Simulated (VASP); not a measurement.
Level of theory: PBEsol GGA, VASP's PBE PAW potentials (set 64) (plane waves; VASP).

Input for VASP

### KPOINTS
```
Automatic mesh
0
Gamma
9 9 1
0 0 0
```

INCAR:
```
SYSTEM = C
PREC = Accurate; ENCUT = 520; LREAL = .False.
LASPH = .True.
EDIFF = 1E-6; NELM = 100; ALGO = Normal
ISMEAR = 0; SIGMA = 0.05
GGA = PS
IBRION = 2; NSW = 60; ISIF = 3
EDIFFG = -0.02
LWAVE = .False.; LCHARG = .False.
```

POSCAR:
```
C
1.0
  2.4606334396   0.0000000000   0.0000000000
 -1.2303167198   2.1309714928   0.0000000000
  0.0000000000   0.0000000000  24.1443164413
C
4
Cartesian
  0.0000000000   0.0000000000  13.7739333397
  0.0000000000   0.0000000000  10.3703831016
 -0.0000012303   1.4206483722  10.3701859584
  1.2303179501   0.7103231206  13.7741304829
```

POTCAR, in this order: C (PBE.64 set). Program: vasp_std.

The resulting files:

File OUTCAR:
```
 ion  position               nearest neighbor table
   1  0.000  0.000  0.570-   4 1.42   4 1.42   4 1.42
   2  0.000  0.000  0.430-   3 1.42   3 1.42   3 1.42
   3  0.333  0.667  0.430-   2 1.42   2 1.42   2 1.42
   4  0.667  0.333  0.570-   1 1.42   1 1.42   1 1.42
  LATTYP: Found a hexagonal cell.
 ALAT       =     2.4606334396
 C/A-ratio  =     9.8122361717
 Subroutine PRICEL returns:
 Original cell was already a primitive cell.
 Subroutine GETGRP returns: Found 12 space group operations
The static configuration has the point symmetry D_3d.
The dynamic configuration has the point symmetry D_3d.
 Subroutine INISYM returns: Found 12 space group operations
 Subroutine IBZKPT returns following result:
 Found     12 irreducible k-points:

 Following reciprocal coordinates:
            Coordinates               Weight
  0.000000  0.000000  0.000000      1.000000
  0.111111 -0.000000  0.000000      6.000000
  0.222222  0.000000  0.000000      6.000000
  0.333333  0.000000  0.000000      6.000000
  0.444444  0.000000  0.000000      6.000000
  0.111111  0.111111  0.000000      6.000000
  0.222222  0.111111  0.000000     12.000000
  0.333333  0.111111  0.000000     12.000000
  0.444444  0.111111  0.000000      6.000000
  0.222222  0.222222  0.000000      6.000000
  0.333333  0.222222  0.000000     12.000000
  0.333333  0.333333  0.000000      2.000000
   k-points           NKPTS =     12   k-points in BZ     NKDIM =     12   number of bands    NBANDS=     12
   number of dos      NEDOS =    301   number of ions     NIONS =      4
   total plane-waves  NPLWV =  58320
   dimension x,y,z NGX =    18 NGY =   18 NGZ =  180
   dimension x,y,z NGXF=    36 NGYF=   36 NGZF=  360
   ions per type =               4
   PREC   = accura    normal or accurate (medium, high low for compatibility)
   ISTART =      0    job   : 0-new  1-cont  2-samecut
   ICHARG =      2    charge: 1-file 2-atom 10-const
   ISPIN  =      1    spin polarized calculation?
   LNONCOLLINEAR =      F non collinear calculations
   LSORBIT =      F    spin-orbit coupling
   INIWAV =      1    electr: 0-lowe 1-rand  2-diag
   ENCUT  =  520.0 eV  38.22 Ry    6.18 a.u.   4.58  4.58 44.89*2*pi/ulx,y,z
   NELM   =    100;   NELMIN=  2; NELMDL= -5     # of ELM steps
   EDIFF  = 0.1E-05   stopping-criterion for ELM
   LREAL  =      F    real-space projection
   NLSPLINE    = F    spline interpolate recip. space projectors
   LMAXMIX     =    2 max onsite mixed and CHGCAR
   VOSKOWN=      0    Vosko Wilk Nusair interpolation
   EDIFFG = -.2E-01   stopping-criterion for IOM
   NSW    =     60    number of steps for IOM
   NBLOCK =      1;   KBLOCK =     60    inner block; outer block
   IBRION =      2    ionic relax: 0-MD 1-quasi-New 2-CG
   NFREE  =      1    steps in history (QN), initial steepest desc. (CG)
   ISIF   =      3    stress and relaxation
   ISYM   =      2    0-nonsym 1-usesym 2-fastsym
   TEIN   =    0.0    initial temperature
   TEBEG  =    0.0;   TEEND  =   0.0 temperature during run
   SMASS  =  -3.00    Nose mass-parameter (am)
   PSTRESS=    0.0 pullay stress
   NELECT =      16.0000    total number of electrons
   EFERMI =   0.00;   METHOD = LEGACY
   ISMEAR =     0;   SIGMA  =   0.05  broadening in eV -4-tet -1-fermi 0-gaus
   IALGO  =     38    algorithm
   LDIAG  =      T    sub-space diagonalisation (order eigenvalues)
   IMIX   =      4    mixing-type and parameters
     AMIX     =   0.40;   BMIX     =  1.00
     AMIX_MAG =   1.60;   BMIX_MAG =  1.00
     AMIN     =   0.10
   GGA     = PS    functional components
   VOSKOWN =     0    Vosko Wilk Nusair interpolation
   LHFCALC =     F    Hartree Fock is set to
   LHFONE  =     F    Hartree Fock one center treatment
...
```

**OSZICAR**
```
       N       E                     dE             d eps       ncg     rms          rms(c)
DAV:   1     0.119808105690E+03    0.11981E+03   -0.64881E+03   296   0.103E+03
DAV:   2    -0.262527786318E+02   -0.14606E+03   -0.13316E+03   480   0.215E+02
DAV:   3    -0.405987590385E+02   -0.14346E+02   -0.14115E+02   372   0.825E+01
DAV:   4    -0.410074729322E+02   -0.40871E+00   -0.40709E+00   392   0.160E+01
DAV:   5    -0.410181975880E+02   -0.10725E-01   -0.10710E-01   356   0.252E+00    0.906E+00
DAV:   6    -0.391948121424E+02    0.18234E+01   -0.17153E+00   348   0.914E+00    0.526E+00
DAV:   7    -0.385574723119E+02    0.63734E+00   -0.21980E+00   352   0.103E+01    0.124E+00
DAV:   8    -0.385527760911E+02    0.46962E-02   -0.90960E-02   352   0.212E+00    0.122E-01
DAV:   9    -0.385518972519E+02    0.87884E-03   -0.32562E-03   376   0.442E-01    0.879E-02
DAV:  10    -0.385500109180E+02    0.18863E-02   -0.24326E-03   336   0.288E-01    0.698E-02
DAV:  11    -0.385498351493E+02    0.17577E-03   -0.54814E-04   344   0.154E-01    0.313E-02
DAV:  12    -0.385503742928E+02   -0.53914E-03   -0.38341E-04   328   0.119E-01    0.148E-02
DAV:  13    -0.385507160768E+02   -0.34178E-03   -0.79096E-05   312   0.547E-02    0.972E-03
DAV:  14    -0.385511564646E+02   -0.44039E-03   -0.20479E-05   312   0.243E-02    0.639E-03
DAV:  15    -0.385513879994E+02   -0.23153E-03   -0.15843E-05   328   0.189E-02    0.430E-03
DAV:  16    -0.385514519868E+02   -0.63987E-04   -0.26341E-06   328   0.882E-03    0.150E-03
DAV:  17    -0.385514631849E+02   -0.11198E-04   -0.29828E-07   220   0.275E-03    0.475E-04
DAV:  18    -0.385514727677E+02   -0.95828E-05   -0.53853E-07   244   0.297E-03    0.733E-04
DAV:  19    -0.385514738217E+02   -0.10540E-05   -0.38558E-08   216   0.117E-03    0.428E-04
DAV:  20    -0.385514744907E+02   -0.66908E-06   -0.14605E-08   208   0.733E-04
   1 F= -.38551474E+02 E0= -.38550778E+02  d E =-.385515E+02
       N       E                     dE             d eps       ncg     rms          rms(c)
DAV:   1    -0.385514800903E+02   -0.62686E-05   -0.72461E-03   288   0.832E-01    0.379E-02
DAV:   2    -0.385514630431E+02    0.17047E-04   -0.77165E-05   332   0.761E-02    0.246E-02
DAV:   3    -0.385514540282E+02    0.90148E-05   -0.28322E-05   308   0.403E-02    0.363E-03
DAV:   4    -0.385514537635E+02    0.26470E-06   -0.10679E-06   224   0.895E-03
   2 F= -.38551454E+02 E0= -.38550757E+02  d E =0.207272E-04
       N       E                     dE             d eps       ncg     rms          rms(c)
DAV:   1    -0.385515150959E+02   -0.61068E-04   -0.22416E-03   296   0.463E-01    0.212E-02
DAV:   2    -0.385515103643E+02    0.47316E-05   -0.23072E-05   320   0.416E-02    0.137E-02
DAV:   3    -0.385515087639E+02    0.16004E-05   -0.87250E-06   308   0.223E-02    0.213E-03
DAV:   4    -0.385515086890E+02    0.74968E-07   -0.33734E-07   212   0.499E-03
   3 F= -.38551509E+02 E0= -.38550812E+02  d E =-.341982E-04
```

**OUTCAR**
```
------------------------ aborting loop because EDIFF is reached ----------------------------------------
  FORCE on cell =-STRESS in cart. coord.  units (eV):
  Direction    XX          YY          ZZ          XY          YZ          ZX
  --------------------------------------------------------------------------------------
  Total       -0.0275296     -0.0275296      0.0374263      0.0000000      0.0000000      0.0000000
  in kB       -0.3481072     -0.3481073      0.4732491      0.0000000      0.0000000      0.0000000
  external PRESSURE =      -0.0743218 kB  Pullay stress =       0.0000000 kB
  volume of cell :      126.71
      direct lattice vectors                 reciprocal lattice vectors
     2.461411758  0.000000000  0.000000000     0.406270912  0.234560574  0.000000000
    -1.230705879  2.131645537 -0.000000000     0.000000000  0.469121147  0.000000000
    -0.000000000  0.000000000 24.148948608    -0.000000000  0.000000000  0.041409670
 POSITION                                       TOTAL-FORCE (eV/Angst)
 -----------------------------------------------------------------------------------
     -0.00000      0.00000     13.77644         0.000000      0.000000      0.004204
     -0.00000      0.00000     10.37251        -0.000000     -0.000000     -0.004204
     -0.00000      1.42110     10.37169         0.000000     -0.000000     -0.012645
      1.23071      0.71055     13.77726        -0.000000      0.000000      0.012645
 -----------------------------------------------------------------------------------
    total drift:                               -0.000000      0.000000      0.000000
  FREE ENERGIE OF THE ION-ELECTRON SYSTEM (eV)
  ---------------------------------------------------
  free  energy   TOTEN  =       -38.5515086890 eV

  energy  without entropy=      -38.5501156283  energy(sigma->0) =      -38.55081216

 reached required accuracy - stopping structural energy minimisation
```
(Selected blocks of OUTCAR.)

### CONTCAR
```
C
   1.00000000000000
     2.4614117579911765    0.0000000000000000    0.0000000000000000
    -1.2307058789955883    2.1316455367020044   -0.0000000000000000
    -0.0000000000000000    0.0000000000000000   24.1489486083569496
  C
     4
Direct
     0.0000000000000000    0.0000000000000000    0.5704778370327876
     0.0000000000000000    0.0000000000000000    0.4295221629672124
     0.3333330000000032    0.6666669999999968    0.4294881147797419
     0.6666669999999968    0.3333330000000032    0.5705118852202581
```

The cell holds a wide vacuum, so values per volume refer to the whole cell.

The sheet is AB-stacked bilayer graphene, run without a dispersion correction. The spacing between the layers is not a converged PBEsol result: it stays close to its starting value because the forces that still push the layers apart are below the threshold of 0.02 eV/Å. ISIF = 3 also lets the cell length along the vacuum change, which has no physical meaning.
